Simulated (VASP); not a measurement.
Level of theory: PBE GGA, VASP's PBE PAW potentials (set 64) (plane waves; VASP).

The input files of a VASP run:

INCAR:
```
SYSTEM = Ni
PREC = Accurate
ENCUT = 400
EDIFF = 1E-6
NELM = 100
ALGO = Normal
LREAL = .FALSE.
LASPH = .TRUE.
ISMEAR = 1
SIGMA = 0.1
GGA = PE
LMAXMIX = 4
ISPIN = 2
MAGMOM = 0.8
LORBIT = 10
LWAVE = .FALSE.
LCHARG = .FALSE.
ISIF = 2
KSPACING = 0.16
KGAMMA = .TRUE.
```

File POSCAR:
```
Ni
1
    0.0000000000     1.7414450000     1.7102100000
    1.7413430000     0.0000000000     1.7102100000
    1.7413430000     1.7414450000     0.0000000000
Ni
1
Direct
  0.0000000000   0.0000000000   0.0000000000
```

POTCAR, in this order: Ni (PBE.64 set). Program: vasp_std.

What will the output report for the number of irreducible k-points (NKPTS), number of bands (NBANDS), largest plane-wave count, number of space-group operations, FFT grid (NGX, NGY, NGZ)?

```json
{
 "number of irreducible k-points (NKPTS)": "1166",
 "number of bands (NBANDS)": "9",
 "largest_plane_wave_count": "200",
 "number_of_space_group_operations": "8",
 "FFT grid (NGX, NGY, NGZ)": "16 × 16 × 16"
}
```

The compound is Ni in the fcc structure. The cell was not relaxed at this level, and it is slightly strained from cubic to face-centred orthorhombic. The run is one of a series of settings (KGAMMA = .TRUE., KSPACING = 0.16, KPOINTS file removed against the base run), some of them coarse on purpose.
